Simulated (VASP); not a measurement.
# LuSi2Os2 in VASP: a series of runs, part 2 of 2

VASP 6.6.1. Earlier steps stand in the parts before.

### Step 3. Single point, PBE

File INCAR:

```
PREC     = Accurate       # precision mode
ENCUT    = 520            # plane-wave cutoff, eV
EDIFF    = 1E-7           # SCF threshold, eV
ISMEAR   = -1             # smearing method
SIGMA    = 0.1            # smearing width, eV
LREAL    = F              # projectors in reciprocal space
LASPH    = T              # aspherical terms in the spheres
NELM     = 80             # most SCF steps
ALGO     = Fast           # electronic algorithm
ISIF     = 2              # what is computed and relaxed
LWAVE    = F              # write WAVECAR
LCHARG   = F              # write CHGCAR
GGA      = PE             # functional
NBANDS   = 32             # bands
```

File KPOINTS:

```
regular mesh
0
Gamma
  4 3 2
```

File POSCAR:

```
LuSi2Os2
1.0
    4.1430110000      0.0000000000      0.0000000000
    2.0871290000      5.2303480000      0.0000000000
    0.0000000000      0.0000000000     12.5826730000
Os Lu Si
2 1 2
Direct
    0.1255275030      0.6804170583      0.2079674168
    0.7326985736      0.5541994529      0.0465673709
    0.8511423908      0.2776511238      0.2419206158
    0.3640135687      0.3481336232      0.0630484477
    0.5343655583      0.9170863965      0.1606486952
```

Potentials or basis: VASP PAW PBE potentials, release 64 (Os, Lu, Si).

Command:

```sh
> cat potpaw_PBE.64/Os/POTCAR potpaw_PBE.64/Lu/POTCAR potpaw_PBE.64/Si/POTCAR > POTCAR
> mpirun -np 1 vasp_std > vasp.out
```

OUTCAR:

```text
PREC = Accurate
   ENCUT = 520
   EDIFF = 1E-7
   ISMEAR = -1
   LREAL = F
   LASPH = T
   NELM = 80
   ISIF = 2
   GGA = PE

 ion  position               nearest neighbor table
   1  0.126  0.680  0.208-   5 2.39   4 2.54   5 2.58   2 2.85   3 2.92   3 3.05   2 3.10   3 3.15

   2  0.733  0.554  0.047-   4 2.24   5 2.38   4 2.45   1 2.85   3 2.85   1 3.10
   3  0.851  0.278  0.242-   2 2.85   1 2.92   4 2.95   5 2.98   5 2.99   1 3.05   1 3.15   4 3.22

   4  0.364  0.348  0.063-   2 2.24   2 2.45   1 2.54   5 2.57   3 2.95   3 3.22
   5  0.534  0.917  0.161-   2 2.38   1 2.39   4 2.57   1 2.58   3 2.98   3 2.99

  LATTYP: Found a simple monoclinic cell.
 ALAT       =     4.1430110000
 B/A-ratio  =     3.0370841400
 C/A-ratio  =     1.3564753839
 COS(beta)  =    -0.3658223041

  Lattice vectors:

 A1 = (   4.1430110000,   0.0000000000,   0.0000000000)
 A2 = (   0.0000000000,   0.0000000000, -12.5826730000)
 A3 = (  -2.0558820000,   5.2303480000,   0.0000000000)

Analysis of symmetry for initial positions (statically):
=====================================================================
 Subroutine PRICEL returns:
 Original cell was already a primitive cell.

 Routine SETGRP: Setting up the symmetry group for a
 simple monoclinic supercell.

 Subroutine GETGRP returns: Found  1 space group operations
 (whereof  1 operations were pure point group operations)
 out of a pool of  4 trial point group operations.

The static configuration has the point symmetry C_1 .

Analysis of symmetry for dynamics (positions and initial velocities):
=====================================================================
 Subroutine PRICEL returns:
 Original cell was already a primitive cell.

 Routine SETGRP: Setting up the symmetry group for a
 simple monoclinic supercell.

[... 117 lines left out ...]
   IMIX   =      4    mixing-type and parameters
     AMIX     =   0.40;   BMIX     =  1.00
     AMIX_MAG =   1.60;   BMIX_MAG =  1.00
  volume/ion in A,a.u.               =      54.53       368.00
  Fermi-wavevector in a.u.,A,eV,Ry     =   0.923848  1.745819 11.612496  0.853494
  Thomas-Fermi vector in A             =   2.049529
   LORBIT       =      0    0 simple, 1 ext, 2 COOP (PROOUT), +10 PAW based schemes
   GGA     = PE    functional components
   LHFCALC =     F    Hartree Fock is set to
   AEXX    =    0.0000 exact exchange contribution
   IVDW    =     0    specifies the selected vdW correction
   LEPSILON=     F    determine dielectric tensor
   LRPA    =     F    only Hartree local field effects (RPA)
 non-spin polarized calculation
 RMM-DIIS sequential band-by-band and
  energy-cutoff  :      520.00
  volume of cell :      272.66
 maximum number of plane-waves:      7378
 NGX is ok and might be reduce to    32
   NGX = 15   NGY = 21   NGZ = 47

 number of electron      49.0000009 magnetization

 Free energy of the ion-electron system (eV)
  ---------------------------------------------------
  ext. energy  EPLUGINS =         0.00000000
  ---------------------------------------------------
  free energy    TOTEN  =       -34.41091292 eV

  energy without entropy =      -34.25208430  energy(sigma->0) =      -34.33149861

 E-fermi :  -0.7701     XC(G=0):  -5.2817

 val. band max:       -0.8297164769   @ k =   0.0000   0.0000   0.0000
 cond. band min:      -0.7235390402   @ k =   0.0000   0.0000   0.0000
 fundamental gap:      0.1061774368
 Fermi energy:        -0.7701120493

 k-point     1 :       0.0000    0.0000    0.0000
  band No.  band energies     occupation
      1     -57.2098      2.00000
      2     -27.9756      2.00000
      3     -27.8602      2.00000
      4     -27.7837      2.00000
      5     -10.4889      2.00000
      6      -7.9640      2.00000
[... 479 lines left out ...]
     31       2.3723      0.00000
     32       3.0851      0.00000

------------------------ aborting loop because EDIFF is reached ----------------------------------------

  FORCE on cell =-STRESS in cart. coord.  units (eV):
  Direction    XX          YY          ZZ          XY          YZ          ZX
  --------------------------------------------------------------------------------------
  -------------------------------------------------------------------------------------
  Total       -6.0533087     -5.2657615     -4.4482224      0.7894853      0.8628968      1.4118634
  in kB      -35.5699966    -30.9422709    -26.1383093      4.6391143      5.0704895      8.2962852
  external PRESSURE =     -30.8835256 kB  Pullay stress =       0.0000000 kB

 VOLUME and BASIS-vectors are now :
 -----------------------------------------------------------------------------
  energy-cutoff  :      520.00
  volume of cell :      272.66
      direct lattice vectors                 reciprocal lattice vectors
     4.143011000  0.000000000  0.000000000     0.241370346 -0.096316928  0.000000000
     2.087129000  5.230348000  0.000000000     0.000000000  0.191191867  0.000000000
     0.000000000  0.000000000 12.582673000     0.000000000  0.000000000  0.079474369

 POSITION                                       TOTAL-FORCE (eV/Angst)
 -----------------------------------------------------------------------------------
      1.94018      3.55882      2.61679         1.171635      0.802799     -1.696757
      4.19226      2.89866      0.58594         1.326190      0.120977      1.381590
      4.10579      1.45221      3.04401         0.101173      0.324808     -0.519932
      2.23471      1.82086      0.79332        -2.049275     -0.184598      0.592650
      4.12796      4.79668      2.02139        -0.549722     -1.063987      0.242449
 -----------------------------------------------------------------------------------
    total drift:                                0.000717      0.001033     -0.000854

  FREE ENERGIE OF THE ION-ELECTRON SYSTEM (eV)
  ---------------------------------------------------
  free  energy   TOTEN  =       -34.4109129216 eV

  energy  without entropy=      -34.2520843035  energy(sigma->0) =      -34.33149861
```

stdout:

```text
POSCAR found type information on POSCAR OsLuSi
[... 38 lines left out ...]
 num prob  num prob  num prob  num prob  num prob  num prob  num prob  num prob  num prob  num prob  num prob  num prob  num prob  num prob  num prob  num prob  num prob  num prob  num prob  num prob  num prob  num prob  num prob  num prob  num prob  num prob  num prob  num prob  num prob  num prob  num prob  num prob  num prob  num prob  num prob  num prob RMM:  46    -0.344109114380E+02   -0.34914E-06   -0.35336E-06   981   0.636E-03    0.171E-02
 num prob  num prob
```

It took 8.1 min on 1 thread of Intel Xeon Platinum 8488C (Sapphire Rapids), shared host; peak memory 0.45 GiB.

Results:

* Free energy: -34.4109 eV
* Largest force: 2.213 eV/Å
* Band gap on the k mesh: none (metal or under the smearing width)

Forces on the atoms (eV/Å):
```
Os   1.172  0.803 -1.697
Os   1.326  0.121  1.382
Lu   0.101  0.325 -0.520
Si  -2.049 -0.185  0.593
Si  -0.550 -1.064  0.242
```

Caveat: the k mesh is coarse (spacing up to 0.41 Å⁻¹), so the values aren't converged.

### Step 4. Single point, PBE

File INCAR:

```
SYSTEM = LuSi2Os2
  PREC = Accurate
  ENCUT = 520
  EDIFF = 1E-7
  ISMEAR = -1
  SIGMA = 0.1
  LREAL = .False.
  LASPH = .True.
  NELM = 60
  ALGO = Fast
  ISIF = 2
  LWAVE = .False.
  LCHARG = .False.
  GGA = PE
  NBANDS = 32
```

File KPOINTS:

```
Automatic mesh
0
Gamma
  4 3 2
  0 0 0
```

File POSCAR:

```
LuSi2Os2
1.0
    4.1430110000      0.0000000000      0.0000000000
    2.0871290000      5.2303480000      0.0000000000
    0.0000000000      0.0000000000     12.5826730000
Os Lu Si
2 1 2
Direct
    0.1326781147      0.6768369906      0.2081749244
    0.7290376141      0.5530027830      0.0472075369
    0.8468943058      0.2805526516      0.2384328036
    0.3965682198      0.3362933021      0.0685514914
    0.5421056580      0.9307222005      0.1646216984
```

Potentials or basis: VASP PAW PBE potentials, release 64 (Os, Lu, Si).

Command:

```sh
> cat potpaw_PBE.64/Os/POTCAR potpaw_PBE.64/Lu/POTCAR potpaw_PBE.64/Si/POTCAR > POTCAR
> mpirun -np 1 vasp_std > vasp.out
```

OUTCAR:

```text
SYSTEM = LuSi2Os2
   PREC = Accurate
   ENCUT = 520
   EDIFF = 1E-7
   ISMEAR = -1
   LREAL = .False.
   LASPH = .True.
   NELM = 60
   ISIF = 2
   GGA = PE

 ion  position               nearest neighbor table
   1  0.133  0.677  0.208-   5 2.40   4 2.53   5 2.65   2 2.87   3 2.91   3 3.00   2 3.07   3 3.18

   2  0.729  0.553  0.047-   4 2.17   5 2.47   4 2.59   3 2.80   1 2.87   1 3.07
   3  0.847  0.281  0.238-   4 2.78   2 2.80   5 2.86   1 2.91   5 2.97   1 3.00   1 3.18   4 3.22

   4  0.397  0.336  0.069-   2 2.17   5 2.45   1 2.53   2 2.59   3 2.78   3 3.22
   5  0.542  0.931  0.165-   1 2.40   4 2.45   2 2.47   1 2.65   3 2.86   3 2.97

  LATTYP: Found a simple monoclinic cell.
 ALAT       =     4.1430110000
 B/A-ratio  =     3.0370841400
 C/A-ratio  =     1.3564753839
 COS(beta)  =    -0.3658223041

  Lattice vectors:

 A1 = (   4.1430110000,   0.0000000000,   0.0000000000)
 A2 = (   0.0000000000,   0.0000000000, -12.5826730000)
 A3 = (  -2.0558820000,   5.2303480000,   0.0000000000)

Analysis of symmetry for initial positions (statically):
=====================================================================
 Subroutine PRICEL returns:
 Original cell was already a primitive cell.

 Routine SETGRP: Setting up the symmetry group for a
 simple monoclinic supercell.

 Subroutine GETGRP returns: Found  1 space group operations
 (whereof  1 operations were pure point group operations)
 out of a pool of  4 trial point group operations.

The static configuration has the point symmetry C_1 .

Analysis of symmetry for dynamics (positions and initial velocities):
=====================================================================
 Subroutine PRICEL returns:
 Original cell was already a primitive cell.

 Routine SETGRP: Setting up the symmetry group for a
 simple monoclinic supercell.

 Subroutine GETGRP returns: Found  1 space group operations
 (whereof  1 operations were pure point group operations)
 out of a pool of  4 trial point group operations.

The dynamic configuration has the point symmetry C_1 .

 Subroutine INISYM returns: Found  1 space group operations
 (whereof  1 operations are pure point group operations),
 and found     1 'primitive' translations

----------------------------------------------------------------------------------------

                                     Primitive cell

  volume of cell :     272.6588

  direct lattice vectors                    reciprocal lattice vectors
     4.143011000  0.000000000  0.000000000     0.241370346 -0.096316928  0.000000000
     2.087129000  5.230348000  0.000000000     0.000000000  0.191191867  0.000000000
     0.000000000  0.000000000 12.582673000     0.000000000  0.000000000  0.079474369

  length of vectors
     4.143011000  5.631398376 12.582673000     0.259878038  0.191191867  0.079474369

  position of ions in fractional coordinates (direct lattice)
     0.132678115  0.676836991  0.208174924
     0.729037614  0.553002783  0.047207537
     0.846894306  0.280552652  0.238432804
     0.396568220  0.336293302  0.068551491
     0.542105658  0.930722201  0.164621698

  ion indices of the primitive-cell ions
   primitive index   ion index
                 1           1
[... 36 lines left out ...]
  0.000000  0.333333  0.000000      2.000000
  0.250000  0.333333  0.000000      2.000000
  0.500000  0.333333  0.000000      2.000000
 -0.250000  0.333333  0.000000      2.000000
  0.000000  0.000000  0.500000      1.000000
  0.250000 -0.000000  0.500000      2.000000
  0.500000 -0.000000  0.500000      1.000000
  0.000000  0.333333  0.500000      2.000000
  0.250000  0.333333  0.500000      2.000000
  0.500000  0.333333  0.500000      2.000000
 -0.250000  0.333333  0.500000      2.000000
   k-points           NKPTS =     14   k-points in BZ     NKDIM =     14   number of bands    NBANDS=     32
   number of dos      NEDOS =    301   number of ions     NIONS =      5
   total plane-waves  NPLWV = 129024
   dimension x,y,z NGX =    32 NGY =   42 NGZ =   96
   dimension x,y,z NGXF=    64 NGYF=   84 NGZF=  192
   ions per type =               2   1   2
   NGX,Y,Z   is equivalent  to a cutoff of  12.84, 12.40, 12.68 a.u.
   NGXF,Y,Z  is equivalent  to a cutoff of  25.68, 24.80, 25.37 a.u.
 SYSTEM =  LuSi2Os2
   PREC   = accura    normal or accurate (medium, high low for compatibility)
   ISTART =      0    job   : 0-new  1-cont  2-samecut
   ICHARG =      2    charge: 1-file 2-atom 10-const
   ISPIN  =      1    spin polarized calculation?
   LNONCOLLINEAR =      F non collinear calculations
   LSORBIT =      F    spin-orbit coupling
   LASPH  =      T    aspherical Exc in radial PAW
   ENCUT  =  520.0 eV  38.22 Ry    6.18 a.u.   7.70 10.47 23.40*2*pi/ulx,y,z
   NELM   =     60;   NELMIN=  2; NELMDL= -5     # of ELM steps
   EDIFF  = 0.1E-06   stopping-criterion for ELM
   LREAL  =      F    real-space projection
   EDIFFG = 0.1E-05   stopping-criterion for IOM
   NSW    =      0    number of steps for IOM
   IBRION =     -1    ionic relax: 0-MD 1-quasi-New 2-CG
   NFREE  =      0    steps in history (QN), initial steepest desc. (CG)
   ISIF   =      2    stress and relaxation
   ISYM   =      2    0-nonsym 1-usesym 2-fastsym
   POTIM  = 0.5000    time-step for ionic-motion
   TEBEG  =    0.0;   TEEND  =   0.0 temperature during run
   PSTRESS=    0.0 pullay stress
   NELECT =      49.0000    total number of electrons
   NUPDOWN=      -1.0000    fix difference up-down
   EMIN   =  10.00;   EMAX   =-10.00  energy-range for DOS
   EFERMI =   0.00;   METHOD = LEGACY
   ISMEAR =    -1;   SIGMA  =   0.10  broadening in eV -4-tet -1-fermi 0-gaus
   EFERMI_NEDOS =   21; number of points for ismear=-14 and -15
   IALGO  =     68    algorithm
   IMIX   =      4    mixing-type and parameters
     AMIX     =   0.40;   BMIX     =  1.00
     AMIX_MAG =   1.60;   BMIX_MAG =  1.00
  volume/ion in A,a.u.               =      54.53       368.00
  Fermi-wavevector in a.u.,A,eV,Ry     =   0.923848  1.745819 11.612496  0.853494
  Thomas-Fermi vector in A             =   2.049529
   LORBIT       =      0    0 simple, 1 ext, 2 COOP (PROOUT), +10 PAW based schemes
   GGA     = PE    functional components
   LHFCALC =     F    Hartree Fock is set to
   AEXX    =    0.0000 exact exchange contribution
   IVDW    =     0    specifies the selected vdW correction
   LEPSILON=     F    determine dielectric tensor
   LRPA    =     F    only Hartree local field effects (RPA)
 non-spin polarized calculation
 RMM-DIIS sequential band-by-band and
  energy-cutoff  :      520.00
  volume of cell :      272.66
 maximum number of plane-waves:      7378
 NGX is ok and might be reduce to    32
   NGX = 15   NGY = 21   NGZ = 47

 number of electron      49.0000009 magnetization

 Free energy of the ion-electron system (eV)
  ---------------------------------------------------
  ext. energy  EPLUGINS =         0.00000000
  ---------------------------------------------------
  free energy    TOTEN  =       -33.95643784 eV

  energy without entropy =      -33.78939906  energy(sigma->0) =      -33.87291845

 E-fermi :  -0.7917     XC(G=0):  -5.2531

 val. band max:       -0.8336115284   @ k =  -0.2500   0.3333   0.0000
 cond. band min:      -0.6898766948   @ k =   0.0000   0.0000   0.0000
 fundamental gap:      0.1437348336
 Fermi energy:        -0.7917441672

 k-point     1 :       0.0000    0.0000    0.0000
  band No.  band energies     occupation
      1     -57.0371      2.00000
      2     -27.8309      2.00000
      3     -27.7087      2.00000
      4     -27.6351      2.00000
      5     -10.6174      2.00000
      6      -7.8544      2.00000
[... 479 lines left out ...]
     31       2.4490      0.00000
     32       3.0679      0.00000

------------------------ aborting loop because EDIFF is reached ----------------------------------------

  FORCE on cell =-STRESS in cart. coord.  units (eV):
  Direction    XX          YY          ZZ          XY          YZ          ZX
  --------------------------------------------------------------------------------------
  -------------------------------------------------------------------------------------
  Total       -4.8639553     -4.5295529     -3.3715630      2.3647837     -0.3267897      1.5815194
  in kB      -28.5812078    -26.6162176    -19.8117245     13.8957636     -1.9202572      9.2932052
  external PRESSURE =     -25.0030500 kB  Pullay stress =       0.0000000 kB

 VOLUME and BASIS-vectors are now :
 -----------------------------------------------------------------------------
  energy-cutoff  :      520.00
  volume of cell :      272.66
      direct lattice vectors                 reciprocal lattice vectors
     4.143011000  0.000000000  0.000000000     0.241370346 -0.096316928  0.000000000
     2.087129000  5.230348000  0.000000000     0.000000000  0.191191867  0.000000000
     0.000000000  0.000000000 12.582673000     0.000000000  0.000000000  0.079474369

 POSITION                                       TOTAL-FORCE (eV/Angst)
 -----------------------------------------------------------------------------------
      1.96233      3.54009      2.61940         1.180791      1.011229     -1.784491
      4.17460      2.89240      0.59400         2.859426      0.999098      1.577846
      4.09424      1.46739      3.00012         0.593237      0.344818      0.186759
      2.34487      1.75893      0.86256        -3.811606     -0.227745      0.055388
      4.18849      4.86800      2.07138        -0.821848     -2.127400     -0.035502
 -----------------------------------------------------------------------------------
    total drift:                               -0.000455      0.000510     -0.001936

  FREE ENERGIE OF THE ION-ELECTRON SYSTEM (eV)
  ---------------------------------------------------
  free  energy   TOTEN  =       -33.9564378405 eV

  energy  without entropy=      -33.7893990622  energy(sigma->0) =      -33.87291845
```

stdout:

```text
[... 35 lines left out ...]
 num prob  num prob  num prob  num prob  num prob  num prob  num prob  num prob  num prob  num prob  num prob  num prob  num prob  num prob  num prob  num prob  num prob  num prob  num prob  num prob  num prob  num prob  num prob  num prob  num prob  num prob  num prob  num prob  num prob  num prob  num prob  num prob  num prob  num prob RMM:  44    -0.339564360487E+02   -0.44793E-06   -0.43981E-06   993   0.676E-03    0.186E-02
 num prob  num prob  num prob  num prob  num prob  num prob  num prob  num prob  num prob  num prob  num prob  num prob  num prob  num prob  num prob  num prob  num prob  num prob  num prob  num prob  num prob  num prob  num prob  num prob  num prob  num prob  num prob  num prob  num prob  num prob  num prob  num prob  num prob  num prob  num prob  num prob  num prob  num prob  num prob  num prob  num prob  num prob  num prob  num prob  nu
```

Run time: 8.3 min. Hardware: 1 thread of Intel Xeon Platinum 8488C (Sapphire Rapids), shared host; peak memory 0.45 GiB.

Results:

```
Free energy            : -33.9564 eV
Largest force          : 3.819 eV/Å
Band gap on the k mesh : none (metal or under the smearing width)
```

Forces on the atoms (eV/Å):
```
Os   1.181  1.011 -1.784
Os   2.859  0.999  1.578
Lu   0.593  0.345  0.187
Si  -3.812 -0.228  0.055
Si  -0.822 -2.127 -0.036
```

Caveat: the k mesh is coarse (spacing up to 0.41 Å⁻¹), so the values aren't converged.
